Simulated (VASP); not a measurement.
Computed with r2SCAN meta-GGA, VASP's PBE PAW potentials (set 64) (plane waves; VASP).

A VASP calculation is set up with these files.

INCAR:
```
ALGO = Normal
EDIFF = 1E-6
EDIFFG = -0.02
ENCUT = 520
IBRION = 2
ISIF = 3
ISMEAR = 1
LASPH = T
LCHARG = F
LMAXMIX = 4
LMIXTAU = T
LREAL = F
LWAVE = F
METAGGA = R2SCAN
NELM = 100
NSW = 60
PREC = Accurate
SIGMA = 0.1
SYSTEM = AgB2
```

File KPOINTS:
```
Regular mesh
0
Gamma
11 11 7
0 0 0
```

**POSCAR**
```
AgB2
1.0
  3.0031326086   0.0000000000   0.0000000000
 -1.5015663043   2.6007889223   0.0000000000
  0.0000000000   0.0000000000   3.9548353721
B Ag
2 1
Direct
  0.3333330000   0.6666670000   0.5000000000
  0.6666670000   0.3333330000   0.5000000000
  0.0000000000   0.0000000000   0.0000000000
```

POTCAR, in this order: B Ag (PBE.64 set). Program: vasp_std.

The run wrote:

**OSZICAR**
```
       N       E                     dE             d eps       ncg     rms          rms(c)
DAV:   1     0.495333575234E+02    0.49533E+02   -0.81965E+03  1568   0.131E+03
DAV:   2    -0.394663707273E+02   -0.89000E+02   -0.82125E+02  1708   0.263E+02
DAV:   3    -0.419484077839E+02   -0.24820E+01   -0.24539E+01  1852   0.461E+01
DAV:   4    -0.419652231728E+02   -0.16815E-01   -0.16809E-01  1728   0.395E+00
DAV:   5    -0.419653740840E+02   -0.15091E-03   -0.15091E-03  1836   0.381E-01    0.119E+01
DAV:   6    -0.348107026623E+02    0.71547E+01   -0.18224E+01  1688   0.697E+01    0.148E+01
DAV:   7    -0.345271480932E+02    0.28355E+00   -0.24527E+00  1588   0.232E+01    0.546E+00
DAV:   8    -0.344360471951E+02    0.91101E-01   -0.43281E-01  1724   0.961E+00    0.115E+00
DAV:   9    -0.344509976571E+02   -0.14950E-01   -0.57209E-02  1656   0.323E+00    0.388E-01
DAV:  10    -0.344602419168E+02   -0.92443E-02   -0.31832E-02  1640   0.203E+00    0.198E-01
DAV:  11    -0.344554601825E+02    0.47817E-02   -0.29601E-03  1696   0.625E-01    0.209E-01
DAV:  12    -0.344603987032E+02   -0.49385E-02   -0.49487E-03  1596   0.797E-01    0.219E-02
DAV:  13    -0.344604570695E+02   -0.58366E-04   -0.16241E-04  1712   0.156E-01    0.154E-02
DAV:  14    -0.344604145877E+02    0.42482E-04   -0.23889E-05  1680   0.713E-02    0.732E-03
DAV:  15    -0.344604263138E+02   -0.11726E-04   -0.62725E-06  1740   0.338E-02    0.322E-03
DAV:  16    -0.344604197563E+02    0.65575E-05   -0.15003E-06  1096   0.170E-02    0.122E-03
DAV:  17    -0.344604208329E+02   -0.10766E-05   -0.31868E-07   820   0.753E-03    0.166E-04
DAV:  18    -0.344604203344E+02    0.49842E-06   -0.26943E-08   800   0.221E-03
   1 F= -.34460420E+02 E0= -.34460160E+02  d E =-.344604E+02
       N       E                     dE             d eps       ncg     rms          rms(c)
DAV:   1    -0.347952499442E+02   -0.33483E+00   -0.52890E+00  1560   0.333E+01    0.393E+00
DAV:   2    -0.344768933895E+02    0.31836E+00   -0.89195E-01  1604   0.172E+01    0.196E+00
DAV:   3    -0.344791030913E+02   -0.22097E-02   -0.23876E-02  1700   0.164E+00    0.132E+00
DAV:   4    -0.344577729566E+02    0.21330E-01   -0.38122E-02  1732   0.194E+00    0.195E-01
DAV:   5    -0.344720760741E+02   -0.14303E-01   -0.44870E-03  1668   0.773E-01    0.110E-01
DAV:   6    -0.344716800510E+02    0.39602E-03   -0.49940E-04  1708   0.256E-01    0.720E-02
DAV:   7    -0.344749964040E+02   -0.33164E-02   -0.31373E-03  1692   0.632E-01    0.299E-02
DAV:   8    -0.344750865936E+02   -0.90190E-04   -0.15108E-04  1652   0.131E-01    0.159E-02
DAV:   9    -0.344750803145E+02    0.62790E-05   -0.41872E-06  1792   0.192E-02    0.120E-02
DAV:  10    -0.344750966761E+02   -0.16362E-04   -0.35673E-06  1680   0.219E-02    0.644E-03
DAV:  11    -0.344750863891E+02    0.10287E-04   -0.79899E-07  1052   0.142E-02    0.256E-03
DAV:  12    -0.344750897943E+02   -0.34052E-05   -0.12566E-07   780   0.400E-03    0.197E-03
DAV:  13    -0.344750877710E+02    0.20233E-05   -0.26012E-07   804   0.524E-03    0.531E-04
DAV:  14    -0.344750880428E+02   -0.27176E-06   -0.16712E-08   780   0.162E-03
   2 F= -.34475088E+02 E0= -.34474955E+02  d E =-.146677E-01
       N       E                     dE             d eps       ncg     rms          rms(c)
DAV:   1    -0.345021124938E+02   -0.27025E-01   -0.38419E-01  1556   0.887E+00    0.106E+00
DAV:   2    -0.344778685072E+02    0.24244E-01   -0.81572E-02  1676   0.526E+00    0.547E-01
DAV:   3    -0.344776424810E+02    0.22603E-03   -0.20611E-03  1608   0.686E-01    0.306E-01
DAV:   4    -0.344766223177E+02    0.10202E-02   -0.28046E-03  1708   0.491E-01    0.514E-02
DAV:   5    -0.344769146197E+02   -0.29230E-03   -0.12959E-04  1652   0.133E-01    0.427E-02
DAV:   6    -0.344766842035E+02    0.23042E-03   -0.32591E-05  1664   0.621E-02    0.363E-02
DAV:   7    -0.344772941492E+02   -0.60995E-03   -0.52959E-04  1724   0.257E-01    0.252E-02
DAV:   8    -0.344772920160E+02    0.21333E-05   -0.31879E-05  1620   0.588E-02    0.172E-02
DAV:   9    -0.344772935624E+02   -0.15464E-05   -0.15143E-06  1232   0.121E-02    0.216E-02
DAV:  10    -0.344772875453E+02    0.60171E-05   -0.88551E-06  1704   0.293E-02    0.203E-03
DAV:  11    -0.344772934020E+02   -0.58567E-05   -0.69137E-07   828   0.103E-02    0.209E-03
DAV:  12    -0.344772904741E+02    0.29279E-05   -0.55000E-08   792   0.323E-03    0.219E-03
DAV:  13    -0.344772920552E+02   -0.15811E-05   -0.81089E-08   784   0.332E-03    0.230E-04
DAV:  14    -0.344772913413E+02    0.71393E-06   -0.64235E-09   792   0.858E-04
   3 F= -.34477291E+02 E0= -.34477120E+02  d E =-.168710E-01
       N       E                     dE             d eps       ncg     rms          rms(c)
DAV:   1    -0.344866230046E+02   -0.93309E-02   -0.38945E-01  1692   0.592E+00    0.469E-01
DAV:   2    -0.344815865694E+02    0.50364E-02   -0.34491E-03  1712   0.757E-01    0.284E-01
DAV:   3    -0.344806633135E+02    0.92326E-03   -0.28323E-03  1604   0.633E-01    0.870E-02
DAV:   4    -0.344809862132E+02   -0.32290E-03   -0.53308E-04  1612   0.258E-01    0.556E-02
DAV:   5    -0.344809189803E+02    0.67233E-04   -0.26500E-04  1568   0.188E-01    0.314E-02
DAV:   6    -0.344810620936E+02   -0.14311E-03   -0.11437E-04  1572   0.127E-01    0.705E-03
DAV:   7    -0.344810735133E+02   -0.11420E-04   -0.83947E-06  1740   0.295E-02    0.177E-03
DAV:   8    -0.344810728951E+02    0.61824E-06   -0.26357E-07   840   0.600E-03
   4 F= -.34481073E+02 E0= -.34480881E+02  d E =-.378155E-02
       N       E                     dE             d eps       ncg     rms          rms(c)
DAV:   1    -0.344837586815E+02   -0.26852E-02   -0.14544E-01  1672   0.361E+00    0.288E-01
DAV:   2    -0.344818817820E+02    0.18769E-02   -0.12517E-03  1740   0.442E-01    0.172E-01
DAV:   3    -0.344815139557E+02    0.36783E-03   -0.10990E-03  1608   0.394E-01    0.530E-02
DAV:   4    -0.344816628923E+02   -0.14894E-03   -0.19210E-04  1608   0.156E-01    0.348E-02
DAV:   5    -0.344816323653E+02    0.30527E-04   -0.87156E-05  1576   0.109E-01    0.184E-02
DAV:   6    -0.344816815622E+02   -0.49197E-04   -0.43475E-05  1564   0.791E-02    0.397E-03
DAV:   7    -0.344816872529E+02   -0.56907E-05   -0.31092E-06  1704   0.180E-02    0.105E-03
DAV:   8    -0.344816868699E+02    0.38307E-06   -0.78788E-08   812   0.325E-03
   5 F= -.34481687E+02 E0= -.34481406E+02  d E =-.439553E-02
```

### OUTCAR
```
------------------------ aborting loop because EDIFF is reached ----------------------------------------
  FORCE on cell =-STRESS in cart. coord.  units (eV):
  Direction    XX          YY          ZZ          XY          YZ          ZX
  --------------------------------------------------------------------------------------
  Total        0.0171644      0.0171644      0.0044934      0.0000000      0.0000000      0.0000000
  in kB        0.8593011      0.8593009      0.2249536      0.0000000      0.0000000      0.0000000
  external PRESSURE =       0.6478519 kB  Pullay stress =       0.0000000 kB
  volume of cell :       32.00
      direct lattice vectors                 reciprocal lattice vectors
     3.013479066  0.000000000  0.000000000     0.331842358  0.191589290 -0.000000000
    -1.506739533  2.609749215 -0.000000000     0.000000000  0.383178581 -0.000000000
     0.000000000  0.000000000  4.069374492     0.000000000  0.000000000  0.245738013
 POSITION                                       TOTAL-FORCE (eV/Angst)
 -----------------------------------------------------------------------------------
     -0.00000      1.73983      2.03469        -0.000000      0.000000      0.000000
      1.50674      0.86992      2.03469         0.000000     -0.000000     -0.000000
      0.00000      0.00000      0.00000         0.000000     -0.000000      0.000000
 -----------------------------------------------------------------------------------
    total drift:                                0.000000      0.000000      0.000000
  FREE ENERGIE OF THE ION-ELECTRON SYSTEM (eV)
  ---------------------------------------------------
  free  energy   TOTEN  =       -34.4816868699 eV

  energy  without entropy=      -34.4808435904  energy(sigma->0) =      -34.48140578

 reached required accuracy - stopping structural energy minimisation
```
(Selected blocks of OUTCAR.)

**CONTCAR**
```
AgB2
   1.00000000000000
     3.0134790660001758    0.0000000000000000    0.0000000000000000
    -1.5067395330000879    2.6097492151822581   -0.0000000000000000
     0.0000000000000000    0.0000000000000000    4.0693744922840338
  B               Ag
     2     1
Direct
     0.3333330000000032    0.6666669999999968    0.5000000000000000
     0.6666669999999968    0.3333330000000032    0.5000000000000000
     0.0000000000000000    0.0000000000000000    0.0000000000000000
```

Energy and stress use the plane-wave basis of the starting cell.

The structure comes from a measured AgB2 entry (P6/mmm) of the Crystallography Open Database, whose conditions weren't checked. That entry gives a = 3.00 Å and c = 3.24 Å, so the relaxed c of 4.07 Å is far longer than the reported one, and the relaxed cell shouldn't be taken for the measured structure. Symmetry was kept, so distortions that lower it aren't found. The start is the result of an earlier pass, which had already lengthened c to 3.95 Å. The electron count is odd and the run is not spin-polarised, which forces a metal.
